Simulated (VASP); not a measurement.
# The low-index faces of Os, part 3 of 5

Aim: compare the low-index faces of Os at one level of theory.

VASP 6.6.1; PBE; plane waves and PAW (Os).

So far. Step 3 (The bulk reference, job self-consistent run, k-mesh …): The run ends at a pressure of -1.59 GPa. Step 4 (Relaxing the slab, 8 atoms, face Os(0001)): The run ended after 11 ionic steps, 0.086 eV below its first step, once the forces on the free atoms met EDIFFG = -0.03.

## 5. Potential and states of the slab, 8 atoms, face Os(0001)

A static run writes the electrostatic potential without exchange and correlation (LVHAR), which is flat in the vacuum and gives the level to count from. The dipole correction cancels the field that unlike faces would set up across the vacuum.

The input, INCAR:

```
SYSTEM = Os
PREC = Normal
ENCUT = 320
EDIFF = 1E-06
NELM = 120
ISMEAR = 1
SIGMA = 0.15
LREAL = .FALSE.
ALGO = Fast
GGA = PE
NBANDS = 40
LASPH = .TRUE.
LORBIT = 11
LWAVE = .FALSE.
LCHARG = .TRUE.
KPAR = 4
IDIPOL = 3
LDIPOL = .TRUE.
DIPOL = 0.5 0.5 0.5
LVHAR = .TRUE.
LVACPOTAV = .TRUE.
NEDOS = 1500
```

The input, POSCAR:

```
Os
1.0
    2.7531832416      0.0000000000      0.0000000000
    1.3765916208      2.3843266285      0.0000000000
    0.0000000000      0.0000000000     30.2139800992
Os
8
Direct
    0.6666666700      0.6666666700      0.2504540441
    0.0000000000      0.0000000000      0.3196370112
    0.6666666700      0.6666666700      0.3916437864
    0.0000000000      0.0000000000      0.4642197382
    0.6666666700      0.6666666700      0.5357802618
    0.0000000000      0.0000000000      0.6083562136
    0.6666666700      0.6666666700      0.6803629888
    0.0000000000      0.0000000000      0.7495459559
```

The input, KPOINTS:

```
Automatic mesh
0
Gamma
12 12 1
0 0 0
```

The projector-augmented-wave data sets are Os (PBE family, release 64).

Launch:

```bash
mpirun -np 4 vasp_std
```

The program printed:

```text
[... set-up lines as in an earlier step ...]
 entering main loop
       N       E                     dE             d eps       ncg     rms          rms(c)
DAV:   1     0.338068550115E+03    0.33807E+03   -0.22086E+04  1544   0.973E+02
DAV:   2    -0.544850935024E+02   -0.39255E+03   -0.36515E+03  1800   0.381E+02
DAV:   3    -0.908075971329E+02   -0.36323E+02   -0.33931E+02  2080   0.892E+01
DAV:   4    -0.932125547514E+02   -0.24050E+01   -0.23430E+01  2144   0.207E+01
DAV:   5    -0.933337213045E+02   -0.12117E+00   -0.11874E+00  2184   0.374E+00    0.453E+01
RMM:   6    -0.888738282905E+02    0.44599E+01   -0.52088E+00  1559   0.119E+01    0.181E+01
RMM:   7    -0.116960117509E+03   -0.28086E+02   -0.54281E+01  2529   0.203E+01    0.382E+01
RMM:   8    -0.873951899207E+02    0.29565E+02   -0.18788E+01  2226   0.137E+01    0.312E+00
RMM:   9    -0.875264704968E+02   -0.13128E+00   -0.32600E+00  2144   0.552E+00    0.217E+00
RMM:  10    -0.875135950129E+02    0.12875E-01   -0.45714E-01  1997   0.245E+00    0.161E+00
RMM:  11    -0.875168808737E+02   -0.32859E-02   -0.13595E-01  2214   0.113E+00    0.123E+00
RMM:  12    -0.875034400396E+02    0.13441E-01   -0.32176E-02  1900   0.763E-01    0.770E-01
RMM:  13    -0.874991407241E+02    0.42993E-02   -0.26738E-02  1962   0.530E-01    0.308E-01
RMM:  14    -0.874996728193E+02   -0.53210E-03   -0.73856E-03  2077   0.319E-01    0.207E-01
RMM:  15    -0.874995844749E+02    0.88344E-04   -0.29033E-03  2155   0.160E-01    0.151E-01
RMM:  16    -0.874992093312E+02    0.37514E-03   -0.12719E-03  1985   0.104E-01    0.711E-02
RMM:  17    -0.874992202947E+02   -0.10964E-04   -0.76165E-04  2220   0.691E-02    0.245E-02
RMM:  18    -0.874992365930E+02   -0.16298E-04   -0.84190E-05  1957   0.312E-02    0.157E-02
RMM:  19    -0.874992488581E+02   -0.12265E-04   -0.68968E-05  2101   0.238E-02    0.690E-03
RMM:  20    -0.874992632143E+02   -0.14356E-04   -0.22193E-05  1851   0.150E-02    0.113E-02
RMM:  21    -0.874992754676E+02   -0.12253E-04   -0.11527E-05  1489   0.107E-02    0.424E-03
RMM:  22    -0.874992805934E+02   -0.51258E-05   -0.53242E-06  1173   0.634E-03    0.324E-03
RMM:  23    -0.874992861743E+02   -0.55809E-05   -0.19359E-06  1016   0.481E-03    0.318E-03
RMM:  24    -0.874992908696E+02   -0.46953E-05   -0.11006E-06   963   0.367E-03    0.184E-03
RMM:  25    -0.874992950317E+02   -0.41621E-05   -0.59453E-07   898   0.262E-03    0.135E-03
RMM:  26    -0.874992996564E+02   -0.46246E-05   -0.42163E-07   818   0.233E-03    0.845E-04
RMM:  27    -0.874993005122E+02   -0.85584E-06   -0.21410E-07   594   0.167E-03
 -----------------------------------------------------------------------------
|                                                                             |
|           W    W    AA    RRRRR   N    N  II  N    N   GGGG   !!!           |
|           W    W   A  A   R    R  NN   N  II  NN   N  G    G  !!!           |
|           W    W  A    A  R    R  N N  N  II  N N  N  G       !!!           |
|           W WW W  AAAAAA  RRRRR   N  N N  II  N  N N  G  GGG   !            |
|           WW  WW  A    A  R   R   N   NN  II  N   NN  G    G                |
|           W    W  A    A  R    R  N    N  II  N    N   GGGG   !!!           |
|                                                                             |
|     Did not find any points to average over, which means that no vacuum     |
|     field-free region was found. Please increase the size of  your cell     |
|     in the dimension of the dipole correction to obtain accurate            |
|     workfunction values.                                                    |
|                                                                             |
 -----------------------------------------------------------------------------

   1 F= -.87499301E+02 E0= -.87498882E+02  d E =-.125412E-02
```

Wall time 20 s (4 MPI ranks of Intel Xeon 6975P-C (Granite Rapids), shared host); peak memory 0.71 GiB.

From OUTCAR (step 5):

```text
   NELECT =      64.0000    total number of electrons

 dipolmoment           0.000000      0.000000      0.000000 electrons x Angstroem

 E-fermi :   3.0690

 k-point     1 :       0.0000    0.0000    0.0000
  band No.  band energies     occupation
    ...
     33       1.8450      2.00000
     34       2.2964      2.00000
     35       2.2964      2.00000
     36       2.9398      2.00824
     37       2.9398      2.00823
     38       3.1304      0.36694
     39       3.4072     -0.00645
     40       3.6697     -0.00000

  Total       -5.3443702     -5.3443702     -0.8782233      0.0000000     -0.0000000      0.0000000
  in kB      -43.1716162    -43.1716162     -7.0942543      0.0000000     -0.0000000      0.0000000
  external PRESSURE =     -31.1458289 kB  Pullay stress =       0.0000000 kB

 POSITION                                       TOTAL-FORCE (eV/Angst)
 -----------------------------------------------------------------------------------
      2.75318      1.58955      7.56721         0.000000     -0.000000      0.004512
      0.00000      0.00000      9.65751        -0.000000      0.000000     -0.025981
      2.75318      1.58955     11.83312        -0.000000     -0.000000      0.023773
      0.00000      0.00000     14.02593        -0.000000      0.000000      0.028961
      2.75318      1.58955     16.18805         0.000000      0.000000     -0.028961
      0.00000      0.00000     18.38086         0.000000      0.000000     -0.023773
      2.75318      1.58955     20.55647         0.000000      0.000000      0.025981
      0.00000      0.00000     22.64677         0.000000      0.000000     -0.004512
 -----------------------------------------------------------------------------------
    total drift:                               -0.000003     -0.000002     -0.000000

  FREE ENERGIE OF THE ION-ELECTRON SYSTEM (eV)
  ---------------------------------------------------
  free  energy   TOTEN  =       -87.4993005122 eV

  energy  without entropy=      -87.4980463956  energy(sigma->0) =      -87.49888247

 vacuum level on the upper side and lower side of the slab         8.361         8.361

[... 9 parts as in an earlier step ...]

[... 8 further parts left out ...]
```

Numbers from this step:

* electronic cycles: 27
* Fermi energy: 3.069 eV
* dipole moment: 0, 0, 0 e·Å
* vacuum levels: 8.361, 8.361 eV
* work functions of the upper and lower face: 5.292, 5.292 eV

The planar average of the electrostatic potential oscillates, so the rows of the table below give means over windows of 2.16 Å about each position, cut where the curve ends. Its maxima inside the range that stand out by 2 % of the span (Å: eV): 8.6: -3.53, 10.8: -2.79, 12.9: -2.49, 15.1: -2.77, 17.3: -2.49, 19.4: -2.79, 21.6: -3.53. Its minima: 7.6: -14.7, 9.6: -15.4, 11.9: -15.2, 14.0: -15.2, 16.2: -15.2, 18.3: -15.2, 20.6: -15.4, 22.7: -14.7.

Zero at the Fermi level. Table of planar average of the electrostatic potential by height; means over each step:

height (Å), planar average of the electrostatic potential (eV) and a bar from the least value:
```
     1.08        5.3 ##############################
     3.24        5.3 ##############################
     5.40        4.5 ############################
     7.56       -8.7 ##
     9.72       -9.5 
    11.88       -9.2 #
    14.04       -9.2 #
    16.20       -9.2 #
    18.36       -9.2 #
    20.52       -9.5 
    22.68       -8.6 ##
    24.84        4.5 ############################
    27.00        5.3 ##############################
    29.16        5.3 ##############################
```

Density of states in the PAW spheres, an atom over height of the layer and energy from the Fermi level.

Values in states/eV, 22 rows by 8 columns, each cell a mean:
```
0.78 0.68 0.55 0.57 0.57 0.55 0.68 0.78
1.22 0.73 0.52 0.67 0.67 0.52 0.73 1.22
0.80 0.51 0.64 0.63 0.63 0.64 0.51 0.80
0.78 0.50 0.72 0.60 0.60 0.72 0.50 0.78
1.08 0.52 0.79 0.71 0.71 0.79 0.52 1.08
1.13 0.82 1.04 0.99 0.99 1.04 0.82 1.13
1.54 1.09 1.25 1.21 1.21 1.25 1.09 1.54
2.29 1.45 1.22 1.47 1.47 1.22 1.45 2.29
1.62 1.29 1.31 1.24 1.24 1.31 1.29 1.62
0.96 1.10 1.27 1.30 1.30 1.27 1.10 0.96
0.90 1.20 1.38 1.42 1.42 1.38 1.20 0.90
0.49 0.69 0.61 0.54 0.54 0.61 0.69 0.49
0.87 1.01 1.14 1.01 1.01 1.14 1.01 0.87
1.02 1.12 1.19 1.07 1.07 1.19 1.12 1.02
0.70 0.93 0.90 1.02 1.02 0.90 0.93 0.70
0.62 0.98 0.70 0.84 0.84 0.70 0.98 0.62
0.72 1.00 0.63 0.76 0.76 0.63 1.00 0.72
0.83 1.38 1.07 1.13 1.13 1.07 1.38 0.83
0.56 0.98 0.83 0.78 0.78 0.83 0.98 0.56
0.36 0.89 0.84 0.70 0.70 0.84 0.89 0.36
0.22 0.54 0.53 0.59 0.59 0.53 0.54 0.22
0.13 0.30 0.31 0.30 0.30 0.31 0.30 0.13
```
Columns: height of the layer (Å) from 7.6 to 22.6; rows upwards: energy from the Fermi level (eV) from -7.9 to 0.5.

Valence density in the ca plane at fractional y = 0.000, with atoms of Os within 0.2 Å of it. It is the smooth field of the valence electrons, not physical close to the nuclei.

Ten even steps from '0' (0.0 e/Å³) to '9' (1.8 e/Å³), each cell a mean:
```
11123588632111123688632111224688510000000000
22222466432222222466422222223565310000000000
33222233222233222233222233222333200000000000
44321122112344321122112344321222100000000000
44321222212344321222212344322222100000000000
33222345322233222354322233223454210000000000
22223577532222223577532222224677410000000000
11123699642111123699632111124799520000000000
```
Columns run along c (16.0 Å, from fractional 0.39 to 0.92 of the cell), rows up along a (2.8 Å). Atoms in or near the plane, at fractional coordinates: Os at (0.46, 0.00), Os at (0.61, 0.00), Os at (0.75, 0.00).

The map of layer states is cut here 0.5 eV above the Fermi level, so it leaves out the states above that.

The vacuum level lies 5.29 eV above the Fermi level at the upper face; both faces agree, as the slab has next to no dipole.

The program found no field-free point at its default tolerance, but its printed level agrees with the flat part of the planar average.

On this mesh the fine structure of the density of states is sampling noise, and high empty states may be cut by the number of bands.

[end of part 3 of 5]

[Lines on the potential files, build, host, timing and source positions are cut from VASP's logs without a mark.]

[Logs are printed without paths, hosts, clocks, repeated set-up lines and the standing remarks that a program may print on its own settings, such as how far it seeks lower states.]

[Hosts, paths, dates, database ids (printed as entryN), source tags and the programs' standing remarks are cut or masked in the printed files.]

[Runs that stopped without an error message from VASP are left out.]

[In band tables of VASP the shares of atoms and orbitals are scaled to a sum of 1 inside the atoms' spheres.]
